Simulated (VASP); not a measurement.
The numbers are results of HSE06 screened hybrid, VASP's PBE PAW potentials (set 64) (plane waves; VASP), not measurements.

VASP ran on this input.

File KPOINTS:
```
Automatic mesh
0
Gamma
1 1 1
0 0 0
```

**POSCAR**
```
Ga32P31
1
   11.0671092084     0.0000000000     0.0000000000
    0.0000000000    11.0671092084     0.0000000000
    0.0000000000     0.0000000000    11.0671092084
Ga P
32 31
Direct
  0.4998384147   0.9999076157   0.0033827174
  0.7492892366   0.2473880843   0.9985661444
  0.7486270865   0.0037536556   0.2497800360
  0.9992426940   0.0002544373   0.9978297449
  0.2493053936   0.2506581172   0.9990448355
  0.5014880108   0.5004585404   0.0017763184
  0.7475715430   0.7490363022   0.0034530364
  0.2529605203   0.9999543958   0.2491002321
  0.5103029428   0.2720701667   0.2607301292
  0.7448005153   0.4757667366   0.2629458254
  0.4991004681   0.0025674309   0.4978426405
  0.7423731654   0.2721997528   0.4947338365
  0.7474677496   0.0006100424   0.7465651148
  0.0000744339   0.5013155813   0.0014986175
  0.2511720678   0.7483764182   0.0012047294
  0.0005983290   0.2478177474   0.2483771184
  0.2521527197   0.5004681547   0.2510426073
  0.5025628428   0.7438133583   0.2519669621
  0.9966529132   0.0008887349   0.4975881839
  0.2484902353   0.2472319354   0.4989042229
  0.5133626094   0.4766430403   0.4962896925
  0.7496594728   0.7482031628   0.4992073994
  0.2485509782   0.0000442347   0.7491238066
  0.4981745796   0.2476030303   0.7508210818
  0.7506264677   0.5034580560   0.7529637739
  0.9966353864   0.7502320901   0.2490167464
  0.0025269520   0.5031847470   0.4996025383
  0.2530842716   0.7488843204   0.4970744000
  0.9991735189   0.2506565644   0.7486471249
  0.2511516683   0.5012034115   0.7492194417
  0.4989881423   0.7495251294   0.7474652989
  0.9996051528   0.7515996971   0.7486293262
  0.6225953883   0.1294890840   0.1278433096
  0.8771055582   0.3702132342   0.1216083106
  0.8703234026   0.1310649185   0.3758928403
  0.1261816077   0.1231079863   0.1235767833
  0.3729808634   0.3776056909   0.1229204763
  0.6288654590   0.6173660093   0.1310385539
  0.8730069616   0.8776310617   0.1245855935
  0.3776937220   0.1292018671   0.3722567713
  0.8727732563   0.6220606714   0.3742881647
  0.6246325979   0.1298597350   0.6207217028
  0.8780156742   0.3822195857   0.6277529009
  0.8738124927   0.1237019108   0.8715713637
  0.1248811584   0.6254411936   0.1271176415
  0.3774368532   0.8707685723   0.1272719492
  0.1247173663   0.3745937893   0.3743660827
  0.3817379100   0.6171668961   0.3790494954
  0.6250690198   0.8750534947   0.3745750595
  0.1222774630   0.1236204837   0.6238182595
  0.3714315074   0.3697664678   0.6268310635
  0.6251855863   0.6224343059   0.6236296189
  0.8735115759   0.8748655369   0.6233659024
  0.3739008632   0.1227110441   0.8766212254
  0.6246685460   0.3745155114   0.8745338010
  0.8756023748   0.6282855638   0.8776380964
  0.1245922637   0.8749792004   0.3732631434
  0.1272970510   0.6277228247   0.6244169097
  0.3745148215   0.8765738302   0.6230854843
  0.1243708726   0.3763806680   0.8740392051
  0.3763978857   0.6250444332   0.8746591974
  0.6233784719   0.8748377230   0.8747420249
  0.1256599432   0.8739870138   0.8753903854
```

**INCAR**
```
! general
SYSTEM   = Ga32P31
PREC     = Normal
ENCUT    = 400
LREAL    = Auto
LASPH    = .TRUE.
ISYM     = 0
NELECT   = 252.0

! electronic loop
EDIFF    = 1E-5
NELM     = 50
NELMIN   = 4
ALGO     = Normal
LMAXMIX  = 4

! smearing
ISMEAR   = 0
SIGMA    = 0.05

! functional
GGA      = PE
LHFCALC  = .TRUE.
AEXX     = 0.25
HFSCREEN = 0.2
PRECFOCK = Fast

! spin
ISPIN    = 2
MAGMOM   = 63*0.0317
NUPDOWN  = 2

! ions
ISIF     = 0

! output
LWAVE    = .FALSE.
LCHARG   = .FALSE.
LORBIT   = 10
```

POTCAR, in this order: Ga P (PBE.64 set). Program: vasp_gam. Read from the step before: WAVECAR.

What VASP printed:

### OSZICAR
```
       N       E                     dE             d eps       ncg     rms          rms(c)
DAV:   1    -0.328080265005E+03   -0.32808E+03   -0.16896E+01   636   0.108E+01    0.105E+01
DAV:   2    -0.328213229319E+03   -0.13296E+00   -0.56491E-01   690   0.125E+00    0.696E+00
DAV:   3    -0.328183080194E+03    0.30149E-01   -0.33080E-02   714   0.313E-01    0.404E+00
DAV:   4    -0.328169020708E+03    0.14059E-01   -0.96073E-03   729   0.171E-01    0.227E+00
DAV:   5    -0.328164116701E+03    0.49040E-02   -0.29989E-03   704   0.937E-02    0.126E+00
DAV:   6    -0.328162383163E+03    0.17335E-02   -0.75552E-04   720   0.503E-02    0.691E-01
DAV:   7    -0.328161771518E+03    0.61164E-03   -0.24017E-04   721   0.302E-02    0.375E-01
DAV:   8    -0.328161567258E+03    0.20426E-03   -0.88159E-05   721   0.188E-02    0.200E-01
DAV:   9    -0.328161502461E+03    0.64797E-04   -0.29617E-05   538   0.113E-02    0.108E-01
DAV:  10    -0.328161483723E+03    0.18738E-04   -0.12685E-05   386   0.771E-03    0.555E-02
DAV:  11    -0.328161479438E+03    0.42849E-05   -0.47724E-06   361   0.451E-03
   1 F= -.32816148E+03 E0= -.32816148E+03  d E =-.385494E-11  mag=     2.0000
```

File OUTCAR:
```
------------------------ aborting loop because EDIFF is reached ----------------------------------------
  volume of cell :     1355.51
      direct lattice vectors                 reciprocal lattice vectors
    11.067109208  0.000000000  0.000000000     0.090357832  0.000000000  0.000000000
     0.000000000 11.067109208  0.000000000     0.000000000  0.090357832  0.000000000
     0.000000000  0.000000000 11.067109208     0.000000000  0.000000000  0.090357832
  FREE ENERGIE OF THE ION-ELECTRON SYSTEM (eV)
  ---------------------------------------------------
  free  energy   TOTEN  =      -328.1614794381 eV

  energy  without entropy=     -328.1614794381  energy(sigma->0) =     -328.16147944

  exchange ACFDT corr.  =         0.00000000  see jH, gK, PRB 81, 115126

 total charge

# of ion       s       p       d       tot
------------------------------------------
    1        1.084   1.260   0.166   2.510
    2        1.078   1.288   0.171   2.538
    3        1.077   1.279   0.169   2.526
    4        1.079   1.278   0.168   2.526
    5        1.083   1.276   0.169   2.528
    6        1.079   1.287   0.170   2.536
    7        1.084   1.254   0.164   2.502
    8        1.084   1.259   0.165   2.507
    9        1.175   0.974   0.106   2.255
   10        1.160   0.979   0.108   2.247
   11        1.077   1.278   0.169   2.525
   12        1.127   0.992   0.113   2.232
   13        1.085   1.258   0.165   2.508
   14        1.082   1.275   0.169   2.526
   15        1.079   1.277   0.168   2.523
   16        1.079   1.287   0.170   2.536
   17        1.079   1.287   0.171   2.536
   18        1.078   1.279   0.169   2.527
   19        1.085   1.257   0.165   2.506
   20        1.079   1.291   0.172   2.541
   21        1.151   0.983   0.109   2.243
   22        1.078   1.285   0.171   2.534
   23        1.079   1.279   0.168   2.526
   24        1.079   1.287   0.170   2.536
   25        1.079   1.289   0.171   2.538
   26        1.084   1.262   0.166   2.512
   27        1.079   1.291   0.172   2.541
   28        1.085   1.254   0.164   2.503
   29        1.083   1.276   0.169   2.528
   30        1.083   1.276   0.169   2.528
   31        1.084   1.263   0.166   2.514
   32        1.079   1.276   0.168   2.522
   33        1.016   1.513   0.000   2.529
   34        1.012   1.530   0.000   2.543
   35        1.016   1.509   0.000   2.524
   36        1.009   1.536   0.000   2.544
   37        1.013   1.530   0.000   2.543
   38        1.016   1.509   0.000   2.525
   39        1.009   1.534   0.000   2.543
   40        1.016   1.514   0.000   2.529
   41        1.015   1.515   0.000   2.530
   42        1.015   1.511   0.000   2.526
   43        1.012   1.531   0.000   2.543
   44        1.009   1.537   0.000   2.545
   45        1.009   1.536   0.000   2.545
   46        1.009   1.534   0.000   2.543
   47        1.007   1.534   0.000   2.541
   48        1.016   1.507   0.000   2.523
   49        1.007   1.533   0.000   2.540
   50        1.009   1.538   0.000   2.546
   51        1.012   1.531   0.000   2.543
   52        1.015   1.515   0.000   2.530
   53        1.009   1.537   0.000   2.546
   54        1.009   1.536   0.000   2.545
   55        1.007   1.533   0.000   2.540
   56        1.009   1.536   0.000   2.545
   57        1.018   1.513   0.000   2.532
   58        1.009   1.538   0.000   2.546
   59        1.009   1.534   0.000   2.543
   60        1.017   1.524   0.000   2.541
   61        1.009   1.536   0.000   2.545
   62        1.018   1.513   0.000   2.532
   63        1.008   1.536   0.000   2.544
--------------------------------------------------
tot         66.236  86.967   5.153 158.355

 magnetization (x)

# of ion       s       p       d       tot
------------------------------------------
    1        0.002   0.007   0.002   0.011
    2       -0.001  -0.002   0.001  -0.002
    3       -0.001  -0.001   0.001  -0.001
    4       -0.000   0.000   0.000   0.000
    5       -0.001   0.009   0.003   0.012
    6       -0.001  -0.002   0.001  -0.002
    7        0.002   0.005   0.001   0.008
    8        0.002   0.008   0.002   0.012
    9        0.139   0.100   0.003   0.242
   10        0.113   0.084   0.005   0.201
   11       -0.001  -0.001   0.001  -0.001
   12        0.059   0.052   0.007   0.118
   13        0.001   0.003   0.001   0.006
   14       -0.001   0.008   0.003   0.010
   15       -0.000   0.000   0.000   0.000
   16       -0.001  -0.002   0.001  -0.002
   17       -0.001  -0.002   0.001  -0.002
   18       -0.001  -0.001   0.001  -0.001
   19        0.001   0.003   0.001   0.005
   20       -0.001  -0.002   0.001  -0.002
   21        0.098   0.077   0.005   0.180
   22       -0.001  -0.001   0.002  -0.001
...
```
(Selected blocks of OUTCAR.)

This is a single point at fixed atomic positions, and its electronic loop converged. NUPDOWN holds the total moment at 2 μB (a triplet), so the run doesn't show whether another spin state lies lower. The cell is charged, with a uniform compensating background. The supercell is sampled at Γ alone, which is coarse: total energies, pressure and levels can be off, energies of defects by several tenths of an eV.

The cell is a supercell with a defect, built from GaP (zinc blende): vac_P, charge -1. The cell's shape comes from a PBE relaxation.
